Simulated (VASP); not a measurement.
Calculation: rev-vdW-DF2, VASP's PBE PAW potentials (set 64) (plane waves; VASP).

A VASP calculation is set up with these files.

### KPOINTS
```
k-points along high-symmetry lines
15
Line-mode
Reciprocal
  0.000000   0.000000   0.000000 ! GAMMA
  0.500000   0.000000   0.500000 ! X

  0.500000   0.000000   0.500000 ! X
  0.625000   0.250000   0.625000 ! U

  0.375000   0.375000   0.750000 ! K
  0.000000   0.000000   0.000000 ! GAMMA

  0.000000   0.000000   0.000000 ! GAMMA
  0.500000   0.500000   0.500000 ! L

  0.500000   0.500000   0.500000 ! L
  0.500000   0.250000   0.750000 ! W

  0.500000   0.250000   0.750000 ! W
  0.500000   0.000000   0.500000 ! X
```

**POSCAR**
```
Ir
1
   -0.0000000000     1.9302186797     1.9302186797
    1.9302186797     0.0000000000     1.9302186797
    1.9302186797     1.9302186797    -0.0000000000
Ir
1
Direct
  0.0000000000   0.0000000000   0.0000000000
```

**INCAR**
```
AGGAC = 0.0
ALGO = Normal
EDIFF = 1E-7
ENCUT = 520
GGA = MK
ICHARG = 11
ISMEAR = 0
LASPH = .TRUE.
LCHARG = .FALSE.
LMAXMIX = 6
LORBIT = 11
LREAL = .FALSE.
LUSE_VDW = .TRUE.
LWAVE = .FALSE.
NELM = 100
PARAM1 = 0.1234568
PARAM2 = 0.7114
PREC = Accurate
SIGMA = 0.05
SYSTEM = Ir
ZAB_VDW = -1.8867
```

POTCAR, in this order: Ir (PBE.64 set). Program: vasp_std. Read from the step before: CHGCAR.

Output

**OSZICAR**
```
       N       E                     dE             d eps       ncg     rms          rms(c)
DAV:   1     0.492282074146E+02    0.49228E+02   -0.44840E+03  1456   0.103E+03
DAV:   2    -0.608200973435E+01   -0.55310E+02   -0.52737E+02  1448   0.217E+02
DAV:   3    -0.674814049836E+01   -0.66613E+00   -0.66135E+00  1904   0.314E+01
DAV:   4    -0.675399154853E+01   -0.58511E-02   -0.58480E-02  1952   0.226E+00
DAV:   5    -0.675404953279E+01   -0.57984E-04   -0.57983E-04  2016   0.149E-01
DAV:   6    -0.675404994316E+01   -0.41037E-06   -0.41023E-06  2024   0.736E-03
DAV:   7    -0.675404994332E+01   -0.16041E-09   -0.38013E-09  1944   0.276E-04
   1 F= -.67540499E+01 E0= -.67532360E+01  d E =-.162784E-02
```

### OUTCAR
```
 val. band max:       10.4915811259   @ k =   0.3929   0.0000   0.3929

 cond. band min:      10.5305232964   @ k =   0.5000   0.0357   0.5357



 k-point     1 :       0.0000    0.0000    0.0000
  band No.  band energies     occupation
      1      -0.9009      2.00000
      2       6.2283      2.00000
      3       6.2283      2.00000
      4       6.2283      2.00000
      5       8.8463      2.00000
      6       8.8463      2.00000
      7      24.5239      0.00000
      8      29.9310      0.00000

 k-point     2 :       0.0357    0.0000    0.0357
  band No.  band energies     occupation
      1      -0.8260      2.00000
      2       6.1713      2.00000
      3       6.2701      2.00000
      4       6.2701      2.00000
      5       8.7808      2.00000
      6       8.8682      2.00000
      7      24.6533      0.00000
      8      29.6693      0.00000

 k-point     3 :       0.0714    0.0000    0.0714
  band No.  band energies     occupation
      1      -0.6038      2.00000
      2       6.0067      2.00000
      3       6.3951      2.00000
      4       6.3951      2.00000
      5       8.5910      2.00000
      6       8.9334      2.00000
      7      25.0335      0.00000
      8      29.1219      0.00000

 k-point     4 :       0.1071    0.0000    0.1071
  band No.  band energies     occupation
      1      -0.2425      2.00000
      2       5.7520      2.00000
      3       6.6021      2.00000
      4       6.6021      2.00000
      5       8.2976      2.00000
      6       9.0397      2.00000
      7      25.6421      0.00000
      8      28.5910      0.00000

 k-point     5 :       0.1429    0.0000    0.1429
  band No.  band energies     occupation
      1       0.2422      2.00000
      2       5.4311      2.00000
      3       6.8889      2.00000
      4       6.8889      2.00000
      5       7.9354      2.00000
      6       9.1833      2.00000
      7      26.4460      0.00000
      8      28.2039      0.00000
...
```

The density is held fixed in this step, so its total energy and stress have no physical meaning. Unless said otherwise, spin-orbit coupling is left out, though it shifts the bands of the heavy elements here.

Ir is a metal: the "val. band max" and "cond. band min" lines only give the levels next to the Fermi level at the k-points sampled on this path, and their difference is no band gap. The Fermi level and occupations here also come from the path, not from a uniform mesh.

The crystal is Ir in the fcc structure. It was relaxed first.
